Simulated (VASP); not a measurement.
OSZICAR of a VASP run on LiZn32Se32:

### OSZICAR
```
       N       E                     dE             d eps       ncg     rms          rms(c)
DAV:   1     0.697580720190E+04    0.69758E+04   -0.21972E+05   690   0.183E+03
DAV:   2     0.133359358264E+04   -0.56422E+04   -0.54818E+04   690   0.506E+02
DAV:   3    -0.382329821252E+02   -0.13718E+04   -0.12633E+04   755   0.200E+02
DAV:   4    -0.200281951301E+03   -0.16205E+03   -0.15971E+03   788   0.696E+01
DAV:   5    -0.204762134805E+03   -0.44802E+01   -0.44566E+01   764   0.108E+01    0.266E+01
RMM:   6    -0.195817861467E+03    0.89443E+01   -0.27731E+01   690   0.114E+01    0.207E+01
RMM:   7    -0.195053456998E+03    0.76440E+00   -0.10351E+01   690   0.602E+00    0.617E+00
RMM:   8    -0.195223298396E+03   -0.16984E+00   -0.18824E+00   696   0.230E+00    0.286E+00
RMM:   9    -0.195169210260E+03    0.54088E-01   -0.53510E-01   690   0.189E+00    0.174E+00
RMM:  10    -0.195158515606E+03    0.10695E-01   -0.12676E-01   694   0.946E-01    0.334E-01
RMM:  11    -0.195161136843E+03   -0.26212E-02   -0.21059E-02   712   0.257E-01    0.303E-01
RMM:  12    -0.195161254092E+03   -0.11725E-03   -0.74681E-03   696   0.227E-01    0.731E-02
RMM:  13    -0.195161156670E+03    0.97422E-04   -0.11062E-03   695   0.599E-02    0.386E-02
RMM:  14    -0.195161175100E+03   -0.18430E-04   -0.36569E-04   697   0.359E-02    0.347E-02
RMM:  15    -0.195161182113E+03   -0.70129E-05   -0.83942E-05   642   0.192E-02
   1 F= -.19516118E+03 E0= -.19516118E+03  d E =-.195161E+03
       N       E                     dE             d eps       ncg     rms          rms(c)
DAV:   1    -0.195378941489E+03   -0.21777E+00   -0.71865E+01   748   0.122E+01    0.139E+00
RMM:   2    -0.195429660457E+03   -0.50719E-01   -0.64849E-01   690   0.144E+00    0.537E-01
RMM:   3    -0.195433783806E+03   -0.41233E-02   -0.82507E-02   691   0.493E-01    0.365E-01
RMM:   4    -0.195433957380E+03   -0.17357E-03   -0.16136E-02   713   0.257E-01    0.303E-01
RMM:   5    -0.195433526756E+03    0.43062E-03   -0.43276E-03   690   0.109E-01    0.824E-02
RMM:   6    -0.195433595785E+03   -0.69030E-04   -0.12670E-03   715   0.493E-02    0.484E-02
RMM:   7    -0.195433584096E+03    0.11689E-04   -0.21313E-04   652   0.267E-02    0.238E-02
RMM:   8    -0.195433590209E+03   -0.61132E-05   -0.10463E-04   551   0.151E-02    0.115E-02
RMM:   9    -0.195433588946E+03    0.12634E-05   -0.19262E-05   442   0.896E-03
   2 F= -.19543359E+03 E0= -.19543359E+03  d E =-.272407E+00
       N       E                     dE             d eps       ncg     rms          rms(c)
DAV:   1    -0.195471813371E+03   -0.38223E-01   -0.38681E+01   748   0.910E+00    0.103E+00
RMM:   2    -0.195496442801E+03   -0.24629E-01   -0.32177E-01   690   0.102E+00    0.399E-01
RMM:   3    -0.195498484574E+03   -0.20418E-02   -0.42130E-02   691   0.356E-01    0.266E-01
RMM:   4    -0.195498513573E+03   -0.28998E-04   -0.80819E-03   709   0.185E-01    0.213E-01
RMM:   5    -0.195498294706E+03    0.21887E-03   -0.22223E-03   690   0.800E-02    0.638E-02
RMM:   6    -0.195498336650E+03   -0.41945E-04   -0.67873E-04   715   0.354E-02    0.359E-02
RMM:   7    -0.195498328814E+03    0.78368E-05   -0.10541E-04   575   0.191E-02    0.168E-02
RMM:   8    -0.195498333570E+03   -0.47563E-05   -0.47287E-05   516   0.104E-02
   3 F= -.19549833E+03 E0= -.19549833E+03  d E =-.337151E+00
       N       E                     dE             d eps       ncg     rms          rms(c)
DAV:   1    -0.195535474168E+03   -0.37145E-01   -0.81902E+00   708   0.426E+00    0.678E-01
RMM:   2    -0.195548159363E+03   -0.12685E-01   -0.14495E-01   690   0.600E-01    0.215E-01
RMM:   3    -0.195549625030E+03   -0.14657E-02   -0.17955E-02   690   0.221E-01    0.180E-01
RMM:   4    -0.195549676509E+03   -0.51479E-04   -0.25859E-03   700   0.102E-01    0.139E-01
RMM:   5    -0.195549627812E+03    0.48698E-04   -0.81168E-04   692   0.518E-02    0.324E-02
RMM:   6    -0.195549641953E+03   -0.14141E-04   -0.15479E-04   608   0.199E-02    0.216E-02
RMM:   7    -0.195549637054E+03    0.48990E-05   -0.37408E-05   489   0.934E-03
   4 F= -.19554964E+03 E0= -.19554964E+03  d E =-.513035E-01
       N       E                     dE             d eps       ncg     rms          rms(c)
DAV:   1    -0.195556434120E+03   -0.67922E-02   -0.17578E+01   708   0.625E+00    0.100E+00
RMM:   2    -0.195583951637E+03   -0.27518E-01   -0.31355E-01   690   0.885E-01    0.312E-01
RMM:   3    -0.195587132582E+03   -0.31809E-02   -0.38719E-02   690   0.324E-01    0.270E-01
RMM:   4    -0.195587249519E+03   -0.11694E-03   -0.56025E-03   700   0.151E-01    0.210E-01
RMM:   5    -0.195587139661E+03    0.10986E-03   -0.17954E-03   692   0.755E-02    0.463E-02
RMM:   6    -0.195587168594E+03   -0.28933E-04   -0.32988E-04   692   0.293E-02    0.319E-02
RMM:   7    -0.195587157274E+03    0.11320E-04   -0.83253E-05   535   0.139E-02    0.126E-02
RMM:   8    -0.195587159007E+03   -0.17330E-05   -0.29389E-05   462   0.905E-03
   5 F= -.19558716E+03 E0= -.19558716E+03  d E =-.888254E-01
       N       E                     dE             d eps       ncg     rms          rms(c)
DAV:   1    -0.195584931044E+03    0.22262E-02   -0.39731E+00   740   0.297E+00    0.460E-01
RMM:   2    -0.195591038500E+03   -0.61075E-02   -0.69438E-02   690   0.408E-01    0.148E-01
RMM:   3    -0.195591746381E+03   -0.70788E-03   -0.85876E-03   690   0.152E-01    0.124E-01
RMM:   4    -0.195591769311E+03   -0.22930E-04   -0.12304E-03   699   0.698E-02    0.943E-02
RMM:   5    -0.195591747815E+03    0.21496E-04   -0.38506E-04   690   0.359E-02    0.228E-02
RMM:   6    -0.195591754879E+03   -0.70637E-05   -0.74450E-05   533   0.137E-02
   6 F= -.19559175E+03 E0= -.19559175E+03  d E =-.934213E-01
       N       E                     dE             d eps       ncg     rms          rms(c)
DAV:   1    -0.195609599255E+03   -0.17851E-01   -0.23443E+01   708   0.778E+00    0.564E-01
RMM:   2    -0.195620551246E+03   -0.10952E-01   -0.12157E-01   690   0.681E-01    0.239E-01
RMM:   3    -0.195621995395E+03   -0.14441E-02   -0.16621E-02   691   0.238E-01    0.178E-01
RMM:   4    -0.195622079190E+03   -0.83795E-04   -0.25600E-03   705   0.116E-01    0.145E-01
RMM:   5    -0.195622024897E+03    0.54293E-04   -0.82827E-04   690   0.540E-02    0.345E-02
RMM:   6    -0.195622035539E+03   -0.10643E-04   -0.15333E-04   690   0.210E-02    0.256E-02
RMM:   7    -0.195622025627E+03    0.99121E-05   -0.60186E-05   533   0.128E-02
   7 F= -.19562203E+03 E0= -.19562203E+03  d E =-.302707E-01
       N       E                     dE             d eps       ncg     rms          rms(c)
DAV:   1    -0.195623447322E+03   -0.14118E-02   -0.47724E+00   740   0.352E+00    0.253E-01
RMM:   2    -0.195625621447E+03   -0.21741E-02   -0.23968E-02   690   0.295E-01    0.106E-01
RMM:   3    -0.195625913477E+03   -0.29203E-03   -0.33237E-03   691   0.106E-01    0.806E-02
RMM:   4    -0.195625926650E+03   -0.13172E-04   -0.48689E-04   704   0.494E-02    0.619E-02
RMM:   5    -0.195625917362E+03    0.92876E-05   -0.16105E-04   686   0.246E-02    0.155E-02
RMM:   6    -0.195625920177E+03   -0.28148E-05   -0.31905E-05   469   0.954E-03
   8 F= -.19562592E+03 E0= -.19562592E+03  d E =-.341653E-01
       N       E                     dE             d eps       ncg     rms          rms(c)
DAV:   1    -0.195625919612E+03   -0.22497E-05   -0.37886E-02   748   0.315E-01    0.243E-02
RMM:   2    -0.195625940204E+03   -0.20592E-04   -0.22187E-04   688   0.285E-02    0.106E-02
RMM:   3    -0.195625943074E+03   -0.28704E-05   -0.30519E-05   453   0.101E-02    0.899E-03
RMM:   4    -0.195625943243E+03   -0.16916E-06   -0.49521E-06   392   0.567E-03
   9 F= -.19562594E+03 E0= -.19562594E+03  d E =-.341884E-01
       N       E                     dE             d eps       ncg     rms          rms(c)
DAV:   1    -0.195628024872E+03   -0.20818E-02   -0.21112E+00   708   0.255E+00    0.260E-01
RMM:   2    -0.195629689042E+03   -0.16642E-02   -0.19634E-02   690   0.255E-01    0.888E-02
RMM:   3    -0.195629880337E+03   -0.19129E-03   -0.26111E-03   692   0.954E-02    0.659E-02
RMM:   4    -0.195629887112E+03   -0.67747E-05   -0.41594E-04   705   0.445E-02    0.502E-02
RMM:   5    -0.195629876619E+03    0.10493E-04   -0.11987E-04   671   0.219E-02    0.148E-02
RMM:   6    -0.195629878942E+03   -0.23233E-05   -0.26287E-05   456   0.881E-03
  10 F= -.19562988E+03 E0= -.19562988E+03  d E =-.393570E-02
       N       E                     dE             d eps       ncg     rms          rms(c)
DAV:   1    -0.195629917500E+03   -0.40881E-04   -0.13907E-01   756   0.656E-01    0.670E-02
RMM:   2    -0.195630039081E+03   -0.12158E-03   -0.14015E-03   690   0.713E-02    0.238E-02
RMM:   3    -0.195630051999E+03   -0.12918E-04   -0.18397E-04   689   0.260E-02    0.192E-02
RMM:   4    -0.195630052570E+03   -0.57056E-06   -0.31125E-05   472   0.126E-02
  11 F= -.19563005E+03 E0= -.19563005E+03  d E =-.410933E-02
       N       E                     dE             d eps       ncg     rms          rms(c)
DAV:   1    -0.195630653174E+03   -0.60117E-03   -0.57288E-01   708   0.133E+00    0.117E-01
RMM:   2    -0.195631063905E+03   -0.41073E-03   -0.44399E-03   690   0.124E-01    0.421E-02
RMM:   3    -0.195631116130E+03   -0.52226E-04   -0.58653E-04   691   0.457E-02    0.326E-02
RMM:   4    -0.195631119414E+03   -0.32837E-05   -0.86069E-05   625   0.208E-02
  12 F= -.19563112E+03 E0= -.19563112E+03  d E =-.106684E-02
```

Which electronic solver shows in the log?

It is blocked Davidson (ALGO = Normal, or the opening steps of other solvers) and then RMM-DIIS (ALGO = Fast or VeryFast). The INCAR had ALGO = Fast.

Can the final energy be trusted as converged?

The run converged. It stopped with EDIFF = 1E-5, NELM = 100, NSW = 60 and EDIFFG = -0.03 after 12 ionic steps (PBE GGA, plane waves, VASP's PBE PAW potentials (set 64)).  The cell is charged, with a uniform compensating background. The supercell is sampled at Γ alone, which is coarse: total energies, pressure and levels can be off, energies of defects by several tenths of an eV.

The cell is a supercell with a defect, built from ZnSe (zinc blende): Li_i, charge +1. The run is not spin-polarised, so no state with unpaired spins was tried.
